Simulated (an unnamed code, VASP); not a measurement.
# GeS2 (1T-GeS2, 3 layers, AA): VASP beside the unnamed code, part 2 of 2

Aim: how closely do two programs agree when they are given the same cell, functional and k mesh? Of the first pair: The structure shown is the start of the unnamed-code relaxation below; VASP solves that cell, so the two are compared at the walk's first step.

VASP 6.6.1 and the unnamed code.

So far: Starting point; the unnamed code: relaxation, PBE with D3(BJ).

## 3. VASP: single point, PBE with D3(BJ), start cell, pair 1

Level of this step: PBE with D3(BJ); plane waves and PAW (S, Ge_d) (VASP).

The same cell, functional, mesh and smearing now go to VASP, with its own data sets.

Lines of VASP's logs that name or quote its potential files are left out.

Contents of INCAR:

```
SYSTEM = GeS2
PREC = Accurate
ENCUT = 410
EDIFF = 1E-06
NELM = 120
ISMEAR = -1
SIGMA = 0.05
LREAL = .FALSE.
ALGO = Normal
GGA = PE
IVDW = 12
NBANDS = 48
LORBIT = 11
LWAVE = .FALSE.
LCHARG = .FALSE.
ISIF = 2
LDIPOL = .TRUE.
IDIPOL = 3
DIPOL = 0.5 0.5 0.5
LVHAR = .TRUE.
LASPH = .TRUE.
GGA_COMPAT = .FALSE.
EFERMI = MIDGAP
NELMDL = -8
KPAR = 2
```

Contents of POSCAR:

```
GeS2
1.0
    3.4500000000      0.0000000000      0.0000000000
   -1.7250000000      2.9877880000      0.0000000000
    0.0000000000      0.0000000000     53.7665630000
S Ge
6 3
Direct
    0.6666666667      0.3333333333      0.3942971025
    0.3333333333      0.6666666667      0.4275678548
    0.6666666667      0.3333333333      0.4833646145
    0.3333333333      0.6666666667      0.5166353855
    0.6666666667      0.3333333333      0.5724321452
    0.3333333333      0.6666666667      0.6057028975
    0.0000000000      0.0000000000      0.4109324786
    0.0000000000      0.0000000000      0.5000000000
    0.0000000000      0.0000000000      0.5890675214
```

Contents of KPOINTS:

```
Automatic mesh
0
Gamma
9 9 1
0 0 0
```

PAW data sets: S and Ge_d (PBE family, release 64).

Run with:

```console
mpirun -np 2 vasp_std
```

Numbers of over 12 decimals in the logs are rounded to 6 here.

What it wrote:

```text
[banner, memory and clock lines left out]
running    2 mpi-ranks, on    1 nodes
 distrk:  each k-point on    1 cores,    2 groups
 distr:  one band on    1 cores,    1 groups

 POSCAR found type information on POSCAR S Ge
 POSCAR found :  2 types and       9 ions
 LDA part: xc-table for (Slater+PW92), standard interpolation
|                                                                             |
|           W    W    AA    RRRRR   N    N  II  N    N   GGGG   !!!           |
|           W    W   A  A   R    R  NN   N  II  NN   N  G    G  !!!           |
|           W    W  A    A  R    R  N N  N  II  N N  N  G       !!!           |
|           W WW W  AAAAAA  RRRRR   N  N N  II  N  N N  G  GGG   !            |
|           WW  WW  A    A  R   R   N   NN  II  N   NN  G    G                |
|           W    W  A    A  R    R  N    N  II  N    N   GGGG   !!!           |
|                                                                             |
|     One of the lattice vectors is very long (>50 A), but AMIN is rather     |
|     large. This can spoil convergence since charge sloshing might occur     |
|     along the long lattice vector. If problems with convergence are         |
|     observed, try to decrease AMIN to a smaller value (e.g. 0.01).          |
|     Note: This warning only applies if the self-consistency cycle is        |
|     used.                                                                   |
|                                                                             |

 POSCAR, INCAR and KPOINTS ok, starting setup
 FFT: planning ... GRIDC
 FFT: planning ... GRID_SOFT
 FFT: planning ... GRID
 WAVECAR not read
 entering main loop
       N       E                     dE             d eps       ncg     rms          rms(c)
DAV:   1     0.780410030725E+03    0.78041E+03   -0.31148E+04  1448   0.167E+03
DAV:   2     0.940487538860E+02   -0.68636E+03   -0.66828E+03  1536   0.437E+02
DAV:   3    -0.251939604140E+02   -0.11924E+03   -0.11748E+03  1600   0.167E+02
DAV:   4    -0.313961637216E+02   -0.62022E+01   -0.61226E+01  1424   0.498E+01
DAV:   5    -0.316758005804E+02   -0.27964E+00   -0.27919E+00  1712   0.917E+00
DAV:   6    -0.316829692944E+02   -0.71687E-02   -0.71662E-02  1680   0.126E+00
DAV:   7    -0.316832497284E+02   -0.28043E-03   -0.28042E-03  1792   0.245E-01
DAV:   8    -0.316832625484E+02   -0.12820E-04   -0.12820E-04  1712   0.476E-02    0.287E+01
DAV:   9    -0.302022433547E+02    0.14810E+01   -0.24035E+00  1648   0.122E+01    0.182E+01
DAV:  10    -0.300322982568E+02    0.16995E+00   -0.22837E+00  1592   0.682E+00    0.213E+00
DAV:  11    -0.299568328005E+02    0.75465E-01   -0.51997E-01  1480   0.572E+00    0.128E+00
DAV:  12    -0.299590693707E+02   -0.22366E-02   -0.23231E-02  1512   0.899E-01    0.887E-01
DAV:  13    -0.299588780281E+02    0.19134E-03   -0.20719E-03  1696   0.711E-01    0.622E-01
DAV:  14    -0.299584168991E+02    0.46113E-03   -0.16918E-03  1560   0.249E-01    0.173E-01
[...]
DAV:  21    -0.299588208245E+02   -0.15472E-04   -0.87470E-07   960   0.469E-03    0.236E-03
DAV:  22    -0.299588577683E+02   -0.36944E-04   -0.10119E-06   952   0.479E-03    0.139E-03
DAV:  23    -0.299588748788E+02   -0.17110E-04   -0.56141E-07   936   0.245E-03    0.191E-03
DAV:  24    -0.299588820645E+02   -0.71857E-05   -0.85616E-08   848   0.169E-03    0.724E-04
DAV:  25    -0.299588932543E+02   -0.11190E-04   -0.16778E-07   872   0.210E-03    0.970E-04
DAV:  26    -0.299588948778E+02   -0.16235E-05   -0.33298E-08   856   0.123E-03    0.457E-04
DAV:  27    -0.299588968462E+02   -0.19684E-05   -0.26362E-08   848   0.918E-04    0.197E-04
DAV:  28    -0.299588977699E+02   -0.92372E-06   -0.18182E-08   840   0.623E-04
   1 F= -.32944036E+02 E0= -.32943982E+02  d E =-.107750E-03
```

From OUTCAR (step 3):

```text
ion  position               nearest neighbor table
   1  0.667  0.333  0.394-   7 2.18   7 2.18   7 2.18   2 2.68   2 2.68   2 2.68
   2  0.333  0.667  0.428-   7 2.18   7 2.18   7 2.18   1 2.68   1 2.68   1 2.68
   3  0.667  0.333  0.483-   8 2.18   8 2.18   8 2.18   4 2.68   4 2.68   4 2.68
   4  0.333  0.667  0.517-   8 2.18   8 2.18   8 2.18   3 2.68   3 2.68   3 2.68
   5  0.667  0.333  0.572-   9 2.18   9 2.18   9 2.18   6 2.68   6 2.68   6 2.68
   6  0.333  0.667  0.606-   9 2.18   9 2.18   9 2.18   5 2.68   5 2.68   5 2.68
   7  0.000  0.000  0.411-   1 2.18   1 2.18   2 2.18   2 2.18   1 2.18   2 2.18
   8  0.000  0.000  0.500-   3 2.18   4 2.18   3 2.18   4 2.18   3 2.18   4 2.18
   9  0.000  0.000  0.589-   6 2.18   6 2.18   5 2.18   5 2.18   6 2.18   5 2.18

  LATTYP: Found a hexagonal cell.
 ALAT       =     3.4500000000
 C/A-ratio  =    15.5845110145

 Subroutine GETGRP returns: Found 12 space group operations
 (whereof 12 operations were pure point group operations)

The static configuration has the point symmetry D_3d.

 Found     12 irreducible k-points:

   k-points           NKPTS =     12   k-points in BZ     NKDIM =     12   number of bands    NBANDS=     48

   dimension x,y,z NGX =    24 NGY =   24 NGZ =  360
   dimension x,y,z NGXF=    48 NGYF=   48 NGZF=  720

   ENCUT  =  410.0 eV  30.13 Ry    5.49 a.u.   5.70  5.70 88.77*2*pi/ulx,y,z

   NELECT =      78.0000    total number of electrons

 k-points in reciprocal lattice and weights: Automatic mesh
   0.00000000  0.00000000  0.00000000       0.012
   0.11111111  0.00000000  0.00000000       0.074
   0.22222222  0.00000000  0.00000000       0.074
   0.33333333  0.00000000  0.00000000       0.074
   0.44444444  0.00000000  0.00000000       0.074
   0.11111111  0.11111111  0.00000000       0.074
   0.22222222  0.11111111  0.00000000       0.148
   0.33333333  0.11111111  0.00000000       0.148
   0.44444444  0.11111111  0.00000000       0.074
   0.22222222  0.22222222  0.00000000       0.074
   0.33333333  0.22222222  0.00000000       0.148
   0.33333333  0.33333333  0.00000000       0.025

 dipolmoment           0.000000      0.000000      0.000000 electrons x Angstroem

 average (electrostatic) potential at core
       1 -93.8057       2 -93.7962       3 -93.7996       4 -93.7996       5 -93.7962
       6 -93.8057       7 -82.0380       8 -82.0428       9 -82.0380

 E-fermi :  -1.6250

 k-point     1 :       0.0000    0.0000    0.0000
  band No.  band energies     occupation
    ...
     35      -5.2499      2.00000
     36      -5.2499      2.00000
     37      -3.7299      2.00000
     38      -3.1660      2.00000
     39      -2.7026      2.00000
     40      -1.2667      0.00154
     41      -1.1551      0.00017
     42      -1.0253      0.00001
     43       0.3767      0.00000
     44       0.5318      0.00000
    ...

 k-point     2 :       0.1111    0.0000    0.0000
  band No.  band energies     occupation
    ...
     35      -4.2455      2.00000
     36      -4.2233      2.00000
     37      -3.0458      2.00000
     38      -2.5452      2.00000
     39      -2.0956      1.99984
     40      -0.3102      0.00000
     41      -0.3005      0.00000
     42      -0.2977      0.00000
     43       0.7144      0.00000
     44       0.8156      0.00000
    ...

 k-point     3 :       0.2222    0.0000    0.0000
  band No.  band energies     occupation
    ...
     35      -3.4853      2.00000
     36      -3.4187      2.00000
     37      -3.0198      2.00000
     38      -2.5647      2.00000
     39      -2.1531      1.99995
     40      -0.3724      0.00000
     41      -0.0791      0.00000
     42       0.2176      0.00000
     43       1.4454      0.00000
     44       1.4763      0.00000
    ...

 Edisp (eV)   -2.98514

  Total      44.40418    44.40419    33.13792     0.00000     0.00000    -0.00000
  in kB     128.36698   128.36701    95.79760     0.00000     0.00000    -0.00000
  external pressure =      117.51 kB  Pullay stress =        0.00 kB

  energy-cutoff  :      410.00
  volume of cell :      554.22
      direct lattice vectors                 reciprocal lattice vectors
     3.450000000  0.000000000  0.000000000     0.289855072  0.167347884  0.000000000
    -1.725000000  2.987788000  0.000000000     0.000000000  0.334695768  0.000000000
     0.000000000  0.000000000 53.766563000     0.000000000  0.000000000  0.018598920

 POSITION                                       TOTAL-FORCE (eV/Angst)
 -----------------------------------------------------------------------------------
      1.72500      0.99593     21.20000         0.000000      0.000000     -6.200750
     -0.00000      1.99186     22.98885        -0.000000      0.000000      6.104102
      1.72500      0.99593     25.98885         0.000000      0.000000     -6.050493
     -0.00000      1.99186     27.77771        -0.000000     -0.000000      6.050493
      1.72500      0.99593     30.77771         0.000000     -0.000000     -6.104102
     -0.00000      1.99186     32.56656        -0.000000      0.000000      6.200750
      0.00000      0.00000     22.09443        -0.000000     -0.000000      0.043347
      0.00000      0.00000     26.88328        -0.000000      0.000000      0.000000
      0.00000      0.00000     31.67214        -0.000000      0.000000     -0.043347
 -----------------------------------------------------------------------------------
    total drift:                               -0.000000      0.000000      0.000000

  FREE ENERGIE OF THE ION-ELECTRON SYSTEM (eV)
  ---------------------------------------------------
  free  energy   TOTEN  =       -32.9440362972 eV

  energy  without entropy=      -32.9439285474  energy(sigma->0) =      -32.94398242

 vacuum level on the upper side and lower side of the slab         3.364         3.364

 total charge
# of ion       s       p       d       tot
------------------------------------------
    1        1.364   2.505   0.000   3.869
    2        1.365   2.508   0.000   3.873
    3        1.366   2.507   0.000   3.873
    4        1.366   2.507   0.000   3.873
    5        1.365   2.508   0.000   3.873
    6        1.364   2.505   0.000   3.869
    7        1.035   1.393  10.401  12.829
    8        1.035   1.394  10.401  12.830
    9        1.035   1.393  10.401  12.829
--------------------------------------------------
tot         11.295  19.220  31.202  61.718

[... 3 further parts left out ...]
```

## 4. Comparison

Known differences besides the potentials themselves: the unnamed code cuts the interaction across the vacuum, VASP repeats the sheet with a dipole correction (LDIPOL); the cutoff is 420 eV in the unnamed code and 410 eV in VASP. Total energies have different zeros and are not compared.

Forces (eV/Å; atoms numbered as in POSCAR):

```tsv
atom	unnamed code x, y, z	VASP x, y, z
S1	0.000, 0.000, -6.227	0.000, 0.000, -6.201
S2	0.000, 0.000, 6.131	0.000, 0.000, 6.104
S3	0.000, 0.000, -6.077	0.000, 0.000, -6.050
S4	0.000, 0.000, 6.077	0.000, 0.000, 6.050
S5	0.000, 0.000, -6.131	0.000, 0.000, -6.104
S6	0.000, 0.000, 6.227	0.000, 0.000, 6.201
Ge7	0.000, 0.000, 0.044	0.000, 0.000, 0.043
Ge8	0.000, 0.000, 0.000	0.000, 0.000, 0.000
Ge9	0.000, 0.000, -0.044	0.000, 0.000, -0.043
```

The forces differ by 12 meV/Å r.m.s., which is 0.4 % of the r.m.s. force of 2.884 eV/Å (both taken over all components). Where the cell holds vacuum, a pressure given here is an average over it and none of the material.

## 5. The unnamed code: relaxation, PBE with D3(BJ)

This run makes the geometry at which the two programs are then compared.

The structure compared here is the end of the unnamed-code relaxation.

This is the run of step 2 again, met here at its other cell.

## 6. VASP: single point, PBE with D3(BJ), relaxed cell, pair 2

The same cell, functional, mesh and smearing now go to VASP, with its own data sets.

INCAR is that of step 3.

Contents of POSCAR:

```
GeS2
1.0
    3.4149817376      0.0000000000      0.0000000000
   -1.7074908688      2.9574609382      0.0000000000
    0.0000000000      0.0000000000     53.7665631453
S Ge
6 3
Direct
    0.6666666667      0.3333333333      0.3669714676
    0.3333333333      0.6666666667      0.4189159088
    0.6666666667      0.3333333333      0.4740578609
    0.3333333333      0.6666666667      0.5259421391
    0.6666666667      0.3333333333      0.5810840912
    0.3333333333      0.6666666667      0.6330285324
    0.0000000000      0.0000000000      0.3929631945
    0.0000000000      0.0000000000      0.5000000000
    0.0000000000      0.0000000000      0.6070368055
```

KPOINTS is that of step 3.

Run with:

```console
mpirun -np 2 vasp_std
```

What it wrote:

```text
[banner, memory and clock lines left out]
running    2 mpi-ranks, on    1 nodes
[...]
LDA part: xc-table for (Slater+PW92), standard interpolation
 [... a notice as in an earlier step ...]

 POSCAR, INCAR and KPOINTS ok, starting setup
[...]
entering main loop
       N       E                     dE             d eps       ncg     rms          rms(c)
DAV:   1     0.726312794910E+03    0.72631E+03   -0.30906E+04  1432   0.167E+03
DAV:   2     0.754196013282E+02   -0.65089E+03   -0.63369E+03  1536   0.425E+02
DAV:   3    -0.348504947830E+02   -0.11027E+03   -0.10865E+03  1592   0.162E+02
DAV:   4    -0.406476183667E+02   -0.57971E+01   -0.57437E+01  1432   0.470E+01
[...]
DAV:  25    -0.399096946970E+02   -0.21388E-05   -0.41176E-08   880   0.738E-04    0.269E-04
DAV:  26    -0.399096959471E+02   -0.12500E-05   -0.20672E-08   872   0.659E-04    0.106E-04
DAV:  27    -0.399096961571E+02   -0.21008E-06   -0.90630E-09   856   0.522E-04
   1 F= -.42537885E+02 E0= -.42537812E+02  d E =-.145369E-03
```

From OUTCAR (step 6):

```text
 Edisp (eV)   -2.62819

  Total      -0.32931    -0.32931    -0.27347     0.00000     0.00000     0.00000
  in kB      -0.97161    -0.97161    -0.80686     0.00000     0.00000     0.00000
  external pressure =       -0.92 kB  Pullay stress =        0.00 kB

 POSITION                                       TOTAL-FORCE (eV/Angst)
 -----------------------------------------------------------------------------------
      1.70749      0.98582     19.73079         0.000000      0.000000      0.009196
     -0.00000      1.97164     22.52367        -0.000000      0.000000     -0.010506
      1.70749      0.98582     25.48846        -0.000000     -0.000000      0.010317
     -0.00000      1.97164     28.27810         0.000000      0.000000     -0.010317
      1.70749      0.98582     31.24289         0.000000     -0.000000      0.010506
     -0.00000      1.97164     34.03577        -0.000000      0.000000     -0.009196
      0.00000      0.00000     21.12828         0.000000      0.000000     -0.000388
      0.00000      0.00000     26.88328         0.000000      0.000000      0.000000
      0.00000      0.00000     32.63828        -0.000000      0.000000      0.000388
 -----------------------------------------------------------------------------------
    total drift:                               -0.000000     -0.000000      0.000000

  FREE ENERGIE OF THE ION-ELECTRON SYSTEM (eV)
  ---------------------------------------------------
  free  energy   TOTEN  =       -42.5378851457 eV

  energy  without entropy=      -42.5377397768  energy(sigma->0) =      -42.53781246

[... 1 part as in an earlier step ...]

[... 2 further parts left out ...]
[key lines of the parts left out:]
E-fermi :  -2.4819
```

## 7. Side by side

Compared:

```tsv
quantity	unnamed code	VASP	difference
gap on the k mesh (eV)	0.726	0.724	+0.002
```

The largest component of a force difference here is 10 meV/Å. A gap on the mesh is an upper bound, since the band edges may lie between its points. Where the cell holds vacuum, a pressure given here is an average over it and none of the material.

## 8. Summary of results

```yaml
r_m_s_force_difference_single_point_pbe_with_d3_bj_start_cell_pair_1: 0.43 % of the r.m.s. force
difference_in_gap_on_the_k_mesh_single_point_pbe_with_d3_bj_relaxed_cell_pair_2: 0.0017 eV
```

**Reading.** The r.m.s. force difference is 0.43 % of the r.m.s. force (single point, PBE with D3(BJ), start cell, pair 1), within the 3 % picked in this series as the mark of a large difference. Such differences can come from data sets, numerical settings and the points named under the comparisons, not from the functional's error against experiment.

[Lines on the potential files, build, host, timing and source positions are cut from VASP's logs without a mark.]

[Logs are printed without paths, hosts, clocks, repeated set-up lines and the standing remarks that a program may print on its own settings, such as how far it seeks lower states.]

[Hosts, paths, dates, database ids (printed as entryN), source tags and the programs' standing remarks are cut or masked in the printed files.]

[VASP runs that did not converge can be left out without a line of their own.]
